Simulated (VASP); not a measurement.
YbPd, 2 atoms in the cell. It takes space group Pm-3m (No. 221, cubic). Conventional cell: a = 3.447 Å, b = 3.447 Å, c = 3.447 Å, α = 90.00°, β = 90.00°, γ = 90.00°. Yb (site symmetry m-3m) has 8 Pd at 2.99 Å as nearest neighbours. Pd (site symmetry m-3m) has 8 Yb at 2.99 Å as nearest neighbours. The cell comes from a database or a generator and needn't be the stable form of this composition.

| Item | Value |
| --- | --- |
| Program | VASP 6.6.1 |
| Task | single point |
| Functional | PBE |
| Potentials or basis | VASP PAW PBE potentials, release 64 (Yb, Pd) |
| Cutoff | 520 eV |
| k mesh | 8 × 8 × 8 |
| Occupations | gaussian, width 0.05 eV |
| Spin | no spin polarisation |
| Dipole correction | no |
| Further INCAR settings | ALGO = Normal; EDIFF = 1e-07; NBANDS = 24 |

Potentials or basis: VASP PAW PBE potentials, release 64 (Yb, Pd).

Command:

```sh
$ cat potpaw_PBE.64/Yb/POTCAR potpaw_PBE.64/Pd/POTCAR > POTCAR
$ mpirun -np 1 vasp_std > vasp.out
```

Hardware: 1 thread of Intel(R) Xeon(R) 6975P-C (Granite Rapids), with other jobs on the host.

Problem. Estimate the wall time of this run.

Solution. Wall time 30 s on 1 thread of Intel(R) Xeon(R) 6975P-C (Granite Rapids) (shared host), peak memory 0.19 GiB. Counts: scf iterations 24, k points 35.
